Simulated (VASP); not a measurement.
# Hf2CO2 in VASP: single point with PBE+D3(BJ)

Aim: the single point of Hf2CO2 with PBE+D3(BJ).

All numbers are computed with VASP 6.6.1; they aren't measurements. Logs are shortened: lines on timing, memory, paths and dates and some standing lists are left out, and cuts for length are marked.

## 1. The cell of the first run

The cell holds a sheet with vacuum, 5 atoms: a = 3.260 Å, b = 3.260 Å, c = 32.960 Å, α = 90.00°, β = 90.00°, γ = 120.00°.

## 2. Single point, PBE+D3(BJ)

File INCAR:

```
SYSTEM = Hf2CO2
  PREC = Accurate
  ENCUT = 520
  EDIFF = 1E-6
  ISMEAR = 0
  SIGMA = 0.03
  LREAL = .FALSE.
  LASPH = .TRUE.
  NELM = 120
  ALGO = Normal
  ISIF = 2
  LWAVE = .FALSE.
  LCHARG = .FALSE.
  LDIPOL = .TRUE.
  IDIPOL = 3
  DIPOL = 0.5 0.5 0.282
  GGA = PE
  IVDW = 12
  NBANDS = 26
  GGA_COMPAT = .FALSE.
  NELMDL = -8
```

File KPOINTS:

```
regular mesh
0
G
  12 12 1
  0 0 0
```

File POSCAR:

```
Hf2CO2
1.0
    3.2603121553      0.0000000000      0.0000000000
   -1.6301560777      2.8235131508      0.0000000000
    0.0000000000      0.0000000000     32.9599999985
O Hf C
2 2 1
Direct
    0.6666666667      0.3333333333      0.2116053501
    0.3333333333      0.6666666667      0.3521082422
    0.3333333333      0.6666666667      0.2401012399
    0.6666666667      0.3333333333      0.3236123524
    0.0000000000      0.0000000000      0.2818567961
```

Potentials or basis: VASP PAW PBE potentials, release 64 (O, Hf_pv, C).

Run with:

```
cat potpaw_PBE.64/O/POTCAR potpaw_PBE.64/Hf_pv/POTCAR potpaw_PBE.64/C/POTCAR > POTCAR
mpirun -np 1 vasp_std > vasp.out
```

OUTCAR:

```text
SYSTEM = Hf2CO2
   PREC = Accurate
   ENCUT = 520
   EDIFF = 1E-6
   ISMEAR = 0
   LREAL = .FALSE.
   LASPH = .TRUE.
   NELM = 120
   ISIF = 2
   GGA = PE
   IVDW = 12
   NELMDL = -8
 IVDW          = 12

 ion  position               nearest neighbor table
   1  0.667  0.333  0.212-   3 2.10   3 2.10   3 2.10
   2  0.333  0.667  0.352-   4 2.10   4 2.10   4 2.10
   3  0.333  0.667  0.240-   1 2.10   1 2.10   1 2.10   5 2.33   5 2.33   5 2.33   4 3.33   4 3.33
                             4 3.33
   4  0.667  0.333  0.324-   2 2.10   2 2.10   2 2.10   5 2.33   5 2.33   5 2.33   3 3.33   3 3.33
                             3 3.33
   5  0.000  0.000  0.282-   3 2.33   3 2.33   3 2.33   4 2.33   4 2.33   4 2.33

  LATTYP: Found a hexagonal cell.
 ALAT       =     3.2603121553
 C/A-ratio  =    10.1094614345

  Lattice vectors:

 A1 = (   3.2603121553,   0.0000000000,   0.0000000000)
 A2 = (  -1.6301560777,   2.8235131508,   0.0000000000)
 A3 = (   0.0000000000,   0.0000000000,  32.9599999985)

Analysis of symmetry for initial positions (statically):
=====================================================================
 Subroutine PRICEL returns:
 Original cell was already a primitive cell.

 Routine SETGRP: Setting up the symmetry group for a
 hexagonal supercell.

 Subroutine GETGRP returns: Found 12 space group operations
 (whereof  6 operations were pure point group operations)
 out of a pool of 24 trial point group operations.

The static configuration has the point symmetry C_3v.
 The point group associated with its full space group is D_3d.

Analysis of symmetry for dynamics (positions and initial velocities):
=====================================================================
 Subroutine PRICEL returns:
 Original cell was already a primitive cell.

 Routine SETGRP: Setting up the symmetry group for a
 hexagonal supercell.

 Subroutine GETGRP returns: Found 12 space group operations
 (whereof  6 operations were pure point group operations)
 out of a pool of 24 trial point group operations.

The dynamic configuration has the point symmetry C_3v.
 The point group associated with its full space group is D_3d.

 Subroutine INISYM returns: Found 12 space group operations
 (whereof  6 operations are pure point group operations),
 and found     1 'primitive' translations

----------------------------------------------------------------------------------------

                                     Primitive cell

  volume of cell :     303.4144

  direct lattice vectors                    reciprocal lattice vectors
     3.260312155  0.000000000  0.000000000     0.306719097  0.177084353  0.000000000
    -1.630156078  2.823513151  0.000000000     0.000000000  0.354168706  0.000000000
     0.000000000  0.000000000 32.959999999     0.000000000  0.000000000  0.030339806

  length of vectors
     3.260312155  3.260312155 32.959999999     0.354168706  0.354168706  0.030339806

  position of ions in fractional coordinates (direct lattice)
     0.666666667  0.333333333  0.211605350
     0.333333333  0.666666667  0.352108242
     0.333333333  0.666666667  0.240101240
     0.666666667  0.333333333  0.323612352
     0.000000000  0.000000000  0.281856796

  ion indices of the primitive-cell ions
   primitive index   ion index
                 1           1
                 2           2
                 3           3
                 4           4
                 5           5

----------------------------------------------------------------------------------------

 KPOINTS: regular mesh

Automatic generation of k-mesh.
 Grid dimensions read from file:
 generate k-points for:   12   12    1

 Generating k-lattice:

  Cartesian coordinates                     Fractional coordinates (reciprocal lattice)
     0.025559925  0.014757029  0.000000000     0.083333333 -0.000000000  0.000000000
     0.000000000  0.029514059  0.000000000     0.000000000  0.083333333  0.000000000
     0.000000000  0.000000000  0.030339806     0.000000000  0.000000000  1.000000000

  Length of vectors
     0.029514059  0.029514059  0.030339806

  Shift w.r.t. Gamma in fractional coordinates (k-lattice)
     0.000000000  0.000000000  0.000000000

 Subroutine IBZKPT returns following result:
 ===========================================

 Found     19 irreducible k-points:

 Following reciprocal coordinates:
            Coordinates               Weight
  0.000000  0.000000  0.000000      1.000000
  0.083333 -0.000000  0.000000      6.000000
  0.166667 -0.000000  0.000000      6.000000
  0.250000  0.000000  0.000000      6.000000
  0.333333  0.000000  0.000000      6.000000
  0.416667 -0.000000  0.000000      6.000000
[... 11 lines left out ...]
  0.333333  0.250000  0.000000     12.000000
  0.333333  0.333333  0.000000      2.000000
   k-points           NKPTS =     19   k-points in BZ     NKDIM =     19   number of bands    NBANDS=     26
   number of dos      NEDOS =    301   number of ions     NIONS =      5
   total plane-waves  NPLWV = 144000
   dimension x,y,z NGX =    24 NGY =   24 NGZ =  250
   dimension x,y,z NGXF=    48 NGYF=   48 NGZF=  500
   ions per type =               2   2   1
   NGX,Y,Z   is equivalent  to a cutoff of  12.24, 12.24, 12.61 a.u.
   NGXF,Y,Z  is equivalent  to a cutoff of  24.48, 24.48, 25.22 a.u.
 SYSTEM =  Hf2CO2
   PREC   = accura    normal or accurate (medium, high low for compatibility)
   ISTART =      0    job   : 0-new  1-cont  2-samecut
   ICHARG =      2    charge: 1-file 2-atom 10-const
   ISPIN  =      1    spin polarized calculation?
   LNONCOLLINEAR =      F non collinear calculations
   LSORBIT =      F    spin-orbit coupling
   LASPH  =      T    aspherical Exc in radial PAW
   ENCUT  =  520.0 eV  38.22 Ry    6.18 a.u.   6.06  6.06 61.28*2*pi/ulx,y,z
   NELM   =    120;   NELMIN=  2; NELMDL= -8     # of ELM steps
   EDIFF  = 0.1E-05   stopping-criterion for ELM
   LREAL  =      F    real-space projection
   EDIFFG = 0.1E-04   stopping-criterion for IOM
   NSW    =      0    number of steps for IOM
   IBRION =     -1    ionic relax: 0-MD 1-quasi-New 2-CG
   NFREE  =      0    steps in history (QN), initial steepest desc. (CG)
   ISIF   =      2    stress and relaxation
   ISYM   =      2    0-nonsym 1-usesym 2-fastsym
   POTIM  = 0.5000    time-step for ionic-motion
   TEBEG  =    0.0;   TEEND  =   0.0 temperature during run
   PSTRESS=    0.0 pullay stress
   NELECT =      36.0000    total number of electrons
   NUPDOWN=      -1.0000    fix difference up-down
   EMIN   =  10.00;   EMAX   =-10.00  energy-range for DOS
   EFERMI =   0.00;   METHOD = LEGACY
   ISMEAR =     0;   SIGMA  =   0.03  broadening in eV -4-tet -1-fermi 0-gaus
   EFERMI_NEDOS =   21; number of points for ismear=-14 and -15
   IALGO  =     38    algorithm
   IMIX   =      4    mixing-type and parameters
     AMIX     =   0.40;   BMIX     =  1.00
     AMIX_MAG =   1.60;   BMIX_MAG =  1.00
  volume/ion in A,a.u.               =      60.68       409.51
  Fermi-wavevector in a.u.,A,eV,Ry     =   0.804446  1.520183  8.804785  0.647133
  Thomas-Fermi vector in A             =   1.912504
   LORBIT       =      0    0 simple, 1 ext, 2 COOP (PROOUT), +10 PAW based schemes
   GGA     = PE    functional components
   LHFCALC =     F    Hartree Fock is set to
   AEXX    =    0.0000 exact exchange contribution
   IVDW    =    12    specifies the selected vdW correction
   LEPSILON=     F    determine dielectric tensor
   LRPA    =     F    only Hartree local field effects (RPA)
 non-spin polarized calculation
 Gauss-broadening in eV      SIGMA  =   0.03
  energy-cutoff  :      520.00
  volume of cell :      303.41
 maximum number of plane-waves:      8258
   NGX = 13   NGY = 13   NGZ =123

 dipolmoment           0.000000      0.000000      0.000000 electrons x Angstroem

 number of electron      36.0000005 magnetization

 dipolmoment           0.000000      0.000000     -0.000000 electrons x Angstroem

 Free energy of the ion-electron system (eV)
  ---------------------------------------------------
  ext. energy  EPLUGINS =         0.00000000
  ---------------------------------------------------
  free energy    TOTEN  =       -50.66685621 eV

  energy without entropy =      -50.66685621  energy(sigma->0) =      -50.66685621

 E-fermi :  -3.1828     XC(G=0):  -2.7166

 val. band max:       -3.3194470920   @ k =   0.0000   0.0000   0.0000
 cond. band min:      -2.3175243796   @ k =   0.5000   0.0000   0.0000
 fundamental gap:      1.0019227124
 Fermi energy:        -3.1828213070

 k-point     1 :       0.0000    0.0000    0.0000
  band No.  band energies     occupation
      1     -34.0597      2.00000
      2     -33.7775      2.00000
      3     -33.5654      2.00000
      4     -33.5654      2.00000
      5     -33.5388      2.00000
      6     -33.5388      2.00000
[... 18 lines left out ...]
     25       1.0521      0.00000
     26       1.9348      0.00000

 k-point     2 :       0.0833   -0.0000    0.0000
  band No.  band energies     occupation
      1     -34.0464      2.00000
      2     -33.7837      2.00000
      3     -33.6030      2.00000
      4     -33.5861      2.00000
      5     -33.5765      2.00000
      6     -33.5458      2.00000
[... 18 lines left out ...]
     25       1.1552      0.00000
     26       2.0014      0.00000

 k-point     3 :       0.1667   -0.0000    0.0000
  band No.  band energies     occupation
      1     -34.0091      2.00000
      2     -33.8304      2.00000
      3     -33.7188      2.00000
      4     -33.6681      2.00000
      5     -33.6059      2.00000
      6     -33.5662      2.00000
[... 427 lines left out ...]
 k-point    18 :       0.3333    0.2500    0.0000
  band No.  band energies     occupation
      1     -34.1453      2.00000
      2     -34.1176      2.00000
      3     -33.9156      2.00000
      4     -33.8421      2.00000
      5     -33.7769      2.00000
      6     -33.7175      2.00000
[... 18 lines left out ...]
     25       3.6201      0.00000
     26       4.5406      0.00000

 k-point    19 :       0.3333    0.3333    0.0000
  band No.  band energies     occupation
      1     -34.0996      2.00000
      2     -34.0996      2.00000
      3     -33.9838      2.00000
      4     -33.8908      2.00000
      5     -33.7438      2.00000
      6     -33.7438      2.00000
[... 18 lines left out ...]
     25       4.0752      0.00000
     26       4.0752      0.00000

------------------------ aborting loop because EDIFF is reached ----------------------------------------

 vacuum level on the upper side and lower side of the slab       (xc-potential included)        -0.007        -0.007

 Edisp (eV)   -0.92762

 E8    (eV) :    -0.4413

  FORCE on cell =-STRESS in cart. coord.  units (eV):
  Direction    XX          YY          ZZ          XY          YZ          ZX
  --------------------------------------------------------------------------------------
  -------------------------------------------------------------------------------------
  Total      -0.89059    -0.89059    -0.64701     0.00000     0.00000     0.00000
  in kB      -4.70277    -4.70277    -3.41653     0.00000     0.00000     0.00000
  external pressure =       -4.27 kB  Pullay stress =        0.00 kB

 VOLUME and BASIS-vectors are now :
 -----------------------------------------------------------------------------
  energy-cutoff  :      520.00
  volume of cell :      303.41
      direct lattice vectors                 reciprocal lattice vectors
     3.260312155  0.000000000  0.000000000     0.306719097  0.177084353  0.000000000
    -1.630156078  2.823513151  0.000000000     0.000000000  0.354168706  0.000000000
     0.000000000  0.000000000 32.959999999     0.000000000  0.000000000  0.030339806

 POSITION                                       TOTAL-FORCE (eV/Angst)
 -----------------------------------------------------------------------------------
      1.63016      0.94117      6.97451         0.000000      0.000000      0.181485
     -0.00000      1.88234     11.60549        -0.000000      0.000000     -0.181485
     -0.00000      1.88234      7.91374        -0.000000     -0.000000     -0.090593
      1.63016      0.94117     10.66626         0.000000      0.000000      0.090593
      0.00000      0.00000      9.29000         0.000000      0.000000      0.000000
 -----------------------------------------------------------------------------------
    total drift:                               -0.000000     -0.000000     -0.000005

  FREE ENERGIE OF THE ION-ELECTRON SYSTEM (eV)
  ---------------------------------------------------
  free  energy   TOTEN  =       -51.5944780639 eV

  energy  without entropy=      -51.5944780639  energy(sigma->0) =      -51.59447806

 vacuum level on the upper side and lower side of the slab         2.120         2.120
```

Run time: 6.2 min. Hardware: 1 thread of Intel Xeon 8481C, shared host; peak memory 0.48 GiB.

Results:

```yaml
Free_energy: -51.5945 eV
Largest_force: 0.181 eV/Å
Band_gap_on_the_k_mesh: 1.00 eV (least direct gap 2.12 eV)
Dispersion_energy_per_atom: -0.186 eV
```

Forces in eV/Å, atoms in the order of the input:
```
O    0.000  0.000  0.181
O    0.000  0.000 -0.181
Hf   0.000  0.000 -0.091
Hf   0.000  0.000  0.091
C    0.000  0.000  0.000
```

Caveat: spin-orbit coupling is left out, which moves the levels of the heavy elements.
